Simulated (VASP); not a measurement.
VASP runs on Lu (hcp) share one base input (PBE GGA, plane waves, VASP's PBE PAW potentials (set 64)) and change the settings named in each case.

### INCAR
```
SYSTEM = Lu
PREC = Accurate
ENCUT = 400
EDIFF = 1E-6
NELM = 100
ALGO = Normal
LREAL = .FALSE.
LASPH = .TRUE.
ISMEAR = 1
SIGMA = 0.1
GGA = PE
LMAXMIX = 6
LWAVE = .FALSE.
LCHARG = .FALSE.
ISIF = 2
```

KPOINTS:
```
Automatic
0
gamma
11 11 6
0 0 0
```

POSCAR:
```
Lu
1
    1.7201710000    -3.0037420000     0.0000000000
    1.7201710000     3.0037420000     0.0000000000
    0.0000000000     0.0000000000     5.4228580000
Lu
2
Direct
  0.3333330000   0.6666670000   0.2500000000
  0.6927990000   0.3594650000   0.7500000000
```

POTCAR, in this order: Lu_3 (PBE.64 set). Program: vasp_std.

```tsv
change	E(σ→0) (eV/atom)	pressure (GPa)	−TS (eV)
base run	-4.4417	2.40	0.0024
GGA = AM	-4.6635	0.07	0.0023
GGA = 91	-4.4446	2.08	0.0022
IVDW = 12	-4.8094	0.21	0.0024
IVDW = 11	-4.7761	0.02	0.0024
AGGAC = 0.0, GGA = BO, LUSE_VDW = .TRUE., PARAM1 = 0.1833333333, PARAM2 = 0.22	-1.7839	0.71	0.0021
```
 Energies of different potentials or functionals have different zeros.

Left out are runs that ran out of time, are held back, or changed the cell or the kind of run, fixed moments of cells without a moment, rows past the twelfth, gaps on odd meshes, pressures of charged cells and columns that move by less than the noise.

The compound is Lu in the hcp structure. The cell was not relaxed at this level, it is distorted from the ideal structure.
